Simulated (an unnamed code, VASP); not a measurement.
# Cross-check of PtSe2 between VASP and the unnamed code

Aim: how closely do two programs agree when they are given the same cell, functional and k mesh? Of the first pair: The structure shown is the start of the unnamed-code relaxation below; VASP solves that cell, so the two are compared at the walk's first step.

Program: the unnamed code. Level of theory: plane waves, with VASP 6.6.1 beside it; r2SCAN with D3(BJ). Results are calculated unless marked as measured.

### Step 1. Set-up

Symmetry: P-3m1, No. 164, trigonal system. The conventional cell has a = 3.680 Å, b = 3.680 Å, c = 5.080 Å, α = 90.00°, β = 90.00°, γ = 120.00°. Nearest to Se lie 3 Pt at 2.49 Å. Pt has 6 Se at 2.49 Å nearest. Farther neighbours and most contacts between anions are not listed.

### Step 2. The unnamed code: relaxation, r2SCAN with D3(BJ)

The unnamed code runs on its default PAW (the set named soft_2) files.

The two programs are compared at the cell with which this relaxation starts, whose forces are those of its first step.

input.yaml

```yaml
crystal:
  lattice:
    - [3.68, 0.0, 0.0]
    - [-1.84, 3.1869734859, 0.0]
    - [0.0, 0.0, 5.08]
  atoms:
    - { symbol: Se, position: [0.3333333333, 0.6666666667, 0.0] }
    - { symbol: Pt, position: [0.0, 0.0, 0.2559055118] }
    - { symbol: Se, position: [0.6666666667, 0.3333333333, 0.5118110236] }
kpoints:
  mp_grid: { grid: [8, 8, 6] }
scf:
  occupations: { method: fixed }
  max_iter: 120
hamiltonian:
  xc: r2scan
  dispersion: d3bj
output: {}
relax:
  f_tol: 0.01
  max_steps: 40
  cell: { fix: [a, b, angles] }
```

On the command line:

```console
$ dft run input.yaml --threads 4 --pin off --max-ram 10240MiB --backend cpu --events-out ev --progress --plain --runs-dir out
```

Numbers of over 12 decimals in the logs are rounded to 6 here.

The log of the run:

```text
Warning: the engine holds no damping parameters fitted to this dispersion correction and functional, so the run takes those fitted to r2scan beside the three-body term, which d3bj leaves out (hamiltonian.dispersion, under Limitations)
Engine: dft, x86_64-unknown-linux-gnu
Pseudopotentials: kind: paw
Pseudopotential: Se, paw, valence charge 16, recommended cutoff 500 eV (meta_gga), Se.paw
Pseudopotential: Pt, paw, valence charge 18, recommended cutoff 500 eV (meta_gga), Pt.paw
Functional definition: r2SCAN
  parameter k0 = 0.174
  parameter k1 = 0.065
  parameter a1 = 4.9479
  exchange = r2scan_x(k0 = k0, k1 = k1, a1 = a1)
  correlation = r2scan_c
Crystal: 3 atoms, lattice volume = 59.579 Å³
Basis set: ecut = 500 eV, 1519 PW (Γ), exchange–correlation on 108×108×160 points (64 copies of the dense FFT grid, shifted against one another)
Bands: 30, of which v1, the nominal top of the filled ones, is band 25 counted from 1 (24 counted from 0)
Symmetry: 12 space group operations
Space group: P-3m1 (ITA 164), of the structure as read, at distance tolerance 3.9e-5 Å
k-points: 50 of 384
Non-local potential: Se, projectors of the file, l = 0: 2, l = 1: 2, l = 2: 3, l = 3: 1
Non-local potential: Pt, projectors of the file, l = 0: 3, l = 1: 2, l = 2: 2, l = 3: 1
PAW form: soft (Blöchl's): semilocal exchange-correlation on the pseudo side does not see the compensation charge
PAW frozen core: Se, regenerated for the run's functional (the file was generated under x = pbe(κ = 0.804, μ = 0.219515), c = pbe(β = 0.066725))
PAW frozen core: Pt, regenerated for the run's functional (the file was generated under x = pbe(κ = 0.804, μ = 0.219515), c = pbe(β = 0.066725))
PAW one-centre angular grid: Se, 590 points (default); XC on 160 Gauss nodes
PAW one-centre angular grid: Pt, 590 points (default); XC on 160 Gauss nodes
Initial density: superposition of atomic densities (neutral atoms: chi_scale 0, normalization atom), corrected by the library's trained network
Initial wavefunctions: pseudopotential atomic-orbital guess
Functional: x = r2scan, c = r2scan; τ floored in thin density (d = 2e-4 eV/Å³)
SCF iter   1: F=—  HF=-23494.957954 eV  |F-HF|=—  |Δ(HF+E_count)|=         —  Δρ=6.85e-3  dr2=1.19e-2  dr2_τ=5.77e-2  ethr=1.77e-3  ⟨swp⟩=4.3  Hψ=5007  notcnv=0  defer=150
preconditioner: auto → Resta (q_TF=auto, 2.650 Å⁻¹)  ε∞=5.3  [insulator: Δε(μ)=0.133 eV  Ē_g=10.920 eV  n_scr=22 (ndim 8)  ℏωp=22.6 eV  f_vac=0.030  ε∞_Penn≈5.3]
SCF iter   2: F=—  HF=-23494.994586 eV  |F-HF|=—  |Δ(HF+E_count)|=   3.66e-2  Δρ=4.41e-3  dr2=5.26e-3  dr2_τ=3.38e-4  ethr=2.37e-5  ⟨swp⟩=2.0  Hψ=3122  notcnv=0  defer=150
SCF iter   3: F=—  HF=-23494.995497 eV  |F-HF|=—  |Δ(HF+E_count)|=   9.11e-4  Δρ=1.13e-3  dr2=6.45e-4  dr2_τ=5.45e-5  ethr=1.05e-5  ⟨swp⟩=2.0  Hψ=1713  notcnv=0  defer=150
SCF iter   4: F=—  HF=-23494.995574 eV  |F-HF|=—  |Δ(HF+E_count)|=   7.67e-5  Δρ=2.98e-4  dr2=5.34e-5  dr2_τ=1.12e-5  ethr=1.29e-6  ⟨swp⟩=2.0  Hψ=2100  notcnv=0  defer=150
SCF iter   5: F=—  HF=-23494.995585 eV  |F-HF|=—  |Δ(HF+E_count)|=   1.04e-5  Δρ=1.62e-4  dr2=1.63e-5  dr2_τ=2.07e-6  ethr=1.07e-7  ⟨swp⟩=2.0  Hψ=1994  notcnv=0  defer=55
SCF iter   6: F=—  HF=-23494.995584 eV  |F-HF|=—  |Δ(HF+E_count)|=   9.75e-7  Δρ=3.03e-5  dr2=5.91e-7  dr2_τ=4.81e-8  ethr=3.27e-8  ⟨swp⟩=3.0  Hψ=2535  notcnv=0  defer=63
SCF iter   7: F=-23494.995584 eV  HF=-23494.995584 eV  |F-HF|=9.07e-9  |Δ(HF+E_count)|=   3.05e-7  Δρ=8.19e-6  dr2=3.36e-8  dr2_τ=2.66e-9  ethr=2.00e-10  ⟨swp⟩=4.2  Hψ=5462  notcnv=0
SCF 1 converged in 7 iterations: F = -23494.995584 eV  dr2 = 3.36e-8
  greatest PAW one-centre occupation: 1.000 electrons in one spin orbital (limit 2), on the Pt atom at site 1 (counted from 0), in its partial waves of l = 0
relax step   1: F+E_penalty+E_count = -23494.99558398 eV  Δ(F+E_penalty+E_count) = +0.000e0 eV  max|allowed force component| = 1.547e-1 eV/Å  Δτ_max = 0.0000 Å  P = +4.548 GPa  Ω = 59.579 Å³  fix = [a, b, alpha, beta, gamma]  reactions: a +5.328, b +5.328 GPa  (7 SCF iters, dr2 threshold 1.00e-7 eV, accepted)
[...]
relax step   3: F+E_penalty+E_count = -23495.01860929 eV  Δ(F+E_penalty+E_count) = -2.550e-3 eV  max|allowed force component| = 6.770e-2 eV/Å  Δτ_max = 0.0327 Å  P = +1.890 GPa  Ω = 63.240 Å³  energy of the carried Pulay correction = -5.416e-4 eV  fix = [a, b, alpha, beta, gamma]  reactions: a +2.591, b +2.591 GPa  (6 SCF iters, dr2 threshold 3.00e-7 eV, accepted)
[...]
relax step   4: F+E_penalty+E_count = -23495.01898889 eV  Δ(F+E_penalty+E_count) = -3.796e-4 eV  max|allowed force component| = 5.057e-3 eV/Å  Δτ_max = 0.0020 Å  P = +1.518 GPa  Ω = 63.384 Å³  energy of the carried Pulay correction = -5.621e-4 eV  fix = [a, b, alpha, beta, gamma]  reactions: a +2.245, b +2.245 GPa  (4 SCF iters, dr2 threshold 3.00e-7 eV, accepted)
[...]
relax step   5: F+E_penalty+E_count = -23495.01898817 eV  Δ(F+E_penalty+E_count) = +7.170e-7 eV  max|allowed force component| = 2.091e-4 eV/Å  Δτ_max = 0.0010 Å  P = +1.457 GPa  Ω = 63.460 Å³  energy of the carried Pulay correction = -5.730e-4 eV  fix = [a, b, alpha, beta, gamma]  reactions: a +2.185, b +2.185 GPa  (5 SCF iters, dr2 threshold 9.54e-9 eV, accepted)
[...]
relax step   6: F+E_penalty+E_count = -23495.01973751 eV  Δ(F+E_penalty+E_count) = -7.493e-4 eV  max|allowed force component| = 2.086e-4 eV/Å  Δτ_max = 0.0000 Å  P = +1.463 GPa  Ω = 63.460 Å³  fix = [a, b, alpha, beta, gamma]  reactions: a +2.187, b +2.187 GPa  stress off target by 1.60e-2 GPa on what of the cell is left free  SCF on the basis re-selected at this cell (its energy is not comparable with the rows above)  (7 SCF iters)
basis re-selected at this cell: Δ(F+E_penalty+E_count) = -7.493e-4 eV, ΔP = +0.006 GPa vs the last step (what re-selecting the basis moved, of the pressure what is left beyond the Pulay correction that the steps carried, after the strain that the cell walked since its last selection, with what the two solves' SCF thresholds leave and, on support functions, any second-order correction that the steps lacked; it is no m [...]
SCF converged after 7 iterations
Free energy (F): -23495.019738 eV
Harris-Foulkes:  -23495.019738 eV  (|F-HF|=7.28e-12)
Internal energy: -23495.019738 eV  (E = F + TS)
E sigma→0 (E₀):  -23495.019738 eV
Fermi energy:    12.307112 eV
--- Per-component energies (eV) ---
  E_band       = -1041.370870
  E_kinetic    = 875.293008
  E_local      = -7132.368678  (includes V_loc(G=0)·N_el)
  E_nonlocal   = -988.032543
  E_hartree    = 3303.946774
  E_xc         = -447.240572
  E_vxc        = -549.994299  (∫ρ·V_xc dr)
  E_paw        = -13330.944396  (= ΣΔE_a)
  E_vpaw       = 113.796342  (= ΣTr[D̂ρ^β])
  E_aug_tail   = -0.000272  (compensation charges beyond the density's cutoff)
  E_vtau       = 32.042125  (kinetic-family band-sum trace: ∫τ·v_τ [+ j·A + Jᵃ·Aᵃ] dr)
  E_ewald      = -5771.270064
  E_disp       = -0.641962  (pairwise vdW)
  E_core_change = -3.761035  (= ΣΔE_core)
  E_smearing   = -0.000000  (= −TS)
  E_closure    = -0.000000  (closes the sum)
  Σ components = -23495.019738   (vs F -23495.019738, Δ=0.00e0)
--- Forces (eV/Å), atoms counted from 1 ---
  atom   1  Se     0.00000000    -0.00000000     0.00020864
  atom   2  Pt    -0.00000000     0.00000000     0.00000000
  atom   3  Se    -0.00000000     0.00000000    -0.00020864
  max |Σ_I F_I| component: 2.71e-20 eV/Å
--- Stress (GPa, compression-positive) ---
        2.187042       0.000000       0.000000
        0.000000       2.187042       0.000000
        0.000000       0.000000       0.015965
  P = ⅓ Tr σ = 1.4633 GPa (14.633 kbar)
--- Relaxed structure (5 steps of the walk, 5 accepted, 1 SCFs on fresh bases) ---
  F+E_penalty+E_count = -23495.01973751 eV   max|allowed force component| = 2.086e-4 eV/Å   (the final SCF, on the basis selected at the relaxed cell)
  cell:  # Å, volume = 63.4600 Å³
    - [3.680000, 0, 0]
    - [-1.840000, 3.186973, 0]
    - [0, 0, 5.410952]
  atoms:
    - { symbol: Se, position: [0.333333, 0.666667, 0.011426] }
    - { symbol: Pt, position: [0, 0, 0.2559055118] }
    - { symbol: Se, position: [0.666667, 0.333333, 0.500385] }
```

The job ended after 12 s (4 threads of Intel Xeon Platinum 8488C (Sapphire Rapids), shared host; peak memory 0.64 GiB).

In the SCF lines HF is the Harris–Foulkes energy and dr2 the Hartree energy of the density residual, in eV; the loop may stop once dr2 is under the threshold and the program's other checks hold. Hψ counts applications of the Hamiltonian.

### Step 3. VASP: single point, r2SCAN with D3(BJ), start cell, pair 1

The same cell, functional and mesh now go to VASP, with its own data sets.

Lines of VASP's logs that name or quote its potential files are left out.

INCAR

```
SYSTEM = PtSe2
PREC = Accurate
ENCUT = 440
EDIFF = 1E-06
NELM = 120
ISMEAR = 0
SIGMA = 0.01
LREAL = .FALSE.
ALGO = Normal
METAGGA = R2SCAN
IVDW = 12
VDW_S6 = 1
VDW_S8 = 0.78981345
VDW_A1 = 0.49484001
VDW_A2 = 5.73083694
LASPH = .TRUE.
NBANDS = 17
LORBIT = 11
LWAVE = .FALSE.
LCHARG = .FALSE.
ISIF = 2
GGA_COMPAT = .FALSE.
EFERMI = MIDGAP
LMIXTAU = .TRUE.
KPAR = 2
```

POSCAR

```
PtSe2
1.0
    3.6800000000      0.0000000000      0.0000000000
   -1.8400000000      3.1869730000      0.0000000000
    0.0000000000      0.0000000000      5.0800000000
Se Pt
2 1
Direct
    0.3333333856      0.6666667713      0.0000000000
    0.6666666144      0.3333332287      0.5118110236
    0.0000000000      0.0000000000      0.2559055118
```

KPOINTS

```
Automatic mesh
0
Gamma
8 8 6
0 0 0
```

PAW data sets: Se and Pt (PBE family, release 64).

On the command line:

```console
$ mpirun -np 2 vasp_std
```

The log of the run:

```text
[banner, memory and clock lines left out]
running    2 mpi-ranks, on    1 nodes
 distrk:  each k-point on    1 cores,    2 groups
 distr:  one band on    1 cores,    1 groups

 POSCAR found type information on POSCAR SePt
 POSCAR found :  2 types and       3 ions
|                                                                             |
|               ----> ADVICE to this user running VASP <----                  |
|                                                                             |
|     You enforced a specific xc type in the INCAR file but a different       |
|     [... a line on the potential file left out ...]
|     I HOPE YOU KNOW WHAT YOU ARE DOING!                                     |
|                                                                             |

 LDA part: xc-table for (None), standard interpolation
 POSCAR, INCAR and KPOINTS ok, starting setup
 FFT: planning ... GRIDC
 FFT: planning ... GRID_SOFT
 FFT: planning ... GRID
 WAVECAR not read
 entering main loop
       N       E                     dE             d eps       ncg     rms          rms(c)
DAV:   1     0.288660088541E+02    0.28866E+02   -0.96160E+03  1700   0.104E+03
DAV:   2    -0.833455684696E+02   -0.11221E+03   -0.10957E+03  2165   0.210E+02
DAV:   3    -0.874025007694E+02   -0.40569E+01   -0.40356E+01  2000   0.412E+01
DAV:   4    -0.874285580626E+02   -0.26057E-01   -0.26049E-01  2212   0.364E+00
DAV:   5    -0.874288379959E+02   -0.27993E-03   -0.27992E-03  2186   0.357E-01    0.138E+01
DAV:   6    -0.821976966415E+02    0.52311E+01   -0.74216E+00  1794   0.263E+01    0.970E+00
DAV:   7    -0.813235294651E+02    0.87417E+00   -0.14311E+00  1718   0.120E+01    0.455E+00
DAV:   8    -0.813263044090E+02   -0.27749E-02   -0.18921E-01  1878   0.305E+00    0.113E+00
DAV:   9    -0.813873528708E+02   -0.61048E-01   -0.72559E-02  1746   0.233E+00    0.206E-01
DAV:  10    -0.813908455941E+02   -0.34927E-02   -0.93556E-03  1866   0.729E-01    0.144E-01
DAV:  11    -0.813919738205E+02   -0.11282E-02   -0.14856E-03  1998   0.301E-01    0.954E-02
DAV:  12    -0.813918261084E+02    0.14771E-03   -0.74660E-04  1748   0.241E-01    0.347E-02
DAV:  13    -0.813922408329E+02   -0.41472E-03   -0.19870E-04  1758   0.144E-01    0.956E-03
DAV:  14    -0.813922598053E+02   -0.18972E-04   -0.34143E-05  1815   0.407E-02    0.822E-03
DAV:  15    -0.813922777263E+02   -0.17921E-04   -0.83122E-06  1836   0.299E-02    0.267E-03
DAV:  16    -0.813922777169E+02    0.93667E-08   -0.60587E-07  1034   0.784E-03
   1 F= -.82078123E+02 E0= -.82078090E+02  d E =-.659142E-04
```

(Continued in part 2 of 2.)

[Lines on the potential files, build, host, timing and source positions are cut from VASP's logs without a mark.]

[Logs are printed without paths, hosts, clocks, repeated set-up lines and the standing remarks that a program may print on its own settings, such as how far it seeks lower states.]

[Hosts, paths, dates, database ids (printed as entryN), source tags and the programs' standing remarks are cut or masked in the printed files.]

[VASP runs that did not converge can be left out without a line of their own.]
